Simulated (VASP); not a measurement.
An input for Quantum ESPRESSO's pw.x (written as the equivalent of a VASP run, and not itself run):

```
&CONTROL
  calculation = 'scf'
  pseudo_dir = './pseudo'
  outdir = './out'
  tprnfor = .true.
  tstress = .true.
/
&SYSTEM
  ibrav = 0
  nat = 2
  ntyp = 2
  ecutwfc = 86
  occupations = 'smearing'
  smearing = 'gaussian'
  degauss = 0.003675
  input_dft = 'pbe'
/
&ELECTRONS
  conv_thr = 7.3e-09
  electron_maxstep = 100
/
ATOMIC_SPECIES
  Sr 87.620 Sr.upf
  Se 78.971 Se.upf
CELL_PARAMETERS angstrom
     0.0000000    3.2130099    3.2130099
     3.2130099    0.0000000    3.2130099
     3.2130099    3.2130099    0.0000000
ATOMIC_POSITIONS crystal
  Sr   0.0000000  0.0000000  0.0000000
  Se   0.5000000  0.5000000  0.5000000
K_POINTS automatic
  7 7 7 0 0 0
```

**Question.** Translate this input to VASP (INCAR, KPOINTS, POSCAR, choice of POTCAR).

**Answer.** Several could match; the one computed here: 
**POSCAR**
```
SrSe
1.0
  0.0000000000   3.2130099360   3.2130099360
  3.2130099360   0.0000000000   3.2130099360
  3.2130099360   3.2130099360   0.0000000000
Sr Se
1 1
direct
  0.0000000000   0.0000000000   0.0000000000
  0.5000000000   0.5000000000   0.5000000000
```

KPOINTS:
```
Automatic mesh
0
Gamma
7 7 7
0 0 0
```

### INCAR
```
# general
SYSTEM  = SrSe
PREC    = Accurate
ENCUT   = 520   # plane-wave cut-off (eV)
LREAL   = .FALSE.   # projection in real space or not
LASPH   = .TRUE.

# electronic loop
EDIFF   = 1E-7   # SCF stop (eV)
NELM    = 100   # most electronic steps
ALGO    = Normal   # blocked Davidson
LMAXMIX = 4   # l cut-off of mixed one-centre charges

# smearing
ISMEAR  = 0
SIGMA   = 0.05   # width (eV)

# functional
GGA     = PE   # PBE

# ions
ISIF    = 2   # forces and stress, cell fixed

# output
LWAVE   = .FALSE.
LCHARG  = .FALSE.
```

POTCAR, in this order: Sr_sv Se (PBE.64 set). Program: vasp_std.

The two are equivalent in intent, not identical: the potentials are each code's own (VASP's PAW set, PseudoDojo norm-conserving files in pw.x), so ENCUT and ecutwfc are chosen apart and not converted; conv_thr bounds pw.x's estimated SCF error, while EDIFF bounds the energy change between steps.

The compound is SrSe in the rock salt structure. This cell is one point of a volume scan, at 1.06 of the reference volume.
